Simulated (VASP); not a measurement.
OSZICAR of a VASP run on PbF₂ (fluorite):

### OSZICAR
```
       N       E                     dE             d eps       ncg     rms          rms(c)
DAV:   1     0.308536638265E+03    0.30854E+03   -0.14983E+04   728   0.177E+03
DAV:   2     0.144473825531E+02   -0.29409E+03   -0.28600E+03   856   0.451E+02
DAV:   3    -0.957345311204E+01   -0.24021E+02   -0.23830E+02   838   0.146E+02
DAV:   4    -0.102111114597E+02   -0.63766E+00   -0.63710E+00   772   0.256E+01
DAV:   5    -0.102347259459E+02   -0.23614E-01   -0.23614E-01   788   0.485E+00    0.792E+00
DAV:   6    -0.832001183408E+01    0.19147E+01   -0.10280E+01   942   0.270E+01    0.270E+00
DAV:   7    -0.830205372258E+01    0.17958E-01   -0.45219E-01   730   0.467E+00    0.152E+00
DAV:   8    -0.828485525098E+01    0.17198E-01   -0.10358E-01   732   0.396E+00    0.477E-01
DAV:   9    -0.828212001996E+01    0.27352E-02   -0.18067E-02   846   0.106E+00    0.933E-02
DAV:  10    -0.828238757748E+01   -0.26756E-03   -0.72791E-04   724   0.322E-01    0.203E-02
DAV:  11    -0.828237530355E+01    0.12274E-04   -0.50684E-05   796   0.681E-02    0.657E-03
DAV:  12    -0.828237510984E+01    0.19371E-06   -0.10034E-05   778   0.357E-02    0.426E-03
DAV:  13    -0.828237462640E+01    0.48344E-06   -0.17140E-06   868   0.160E-02    0.103E-03
DAV:  14    -0.828237461428E+01    0.12120E-07   -0.21589E-07   578   0.517E-03
   1 F= -.82823746E+01 E0= -.82823746E+01  d E =0.000000E+00
```

Which electronic solver shows in the log?

It is blocked Davidson (ALGO = Normal, or the opening steps of other solvers). The INCAR had ALGO = Normal.

Can the final energy be trusted as converged?

The calculation finished and met its thresholds. It stopped with EDIFF = 1E-7, NELM = 100 (rev-vdW-DF2, plane waves, VASP's PBE PAW potentials (set 64)).

The compound is PbF2 in the fluorite structure, the β form. The cell was held fixed in this run.
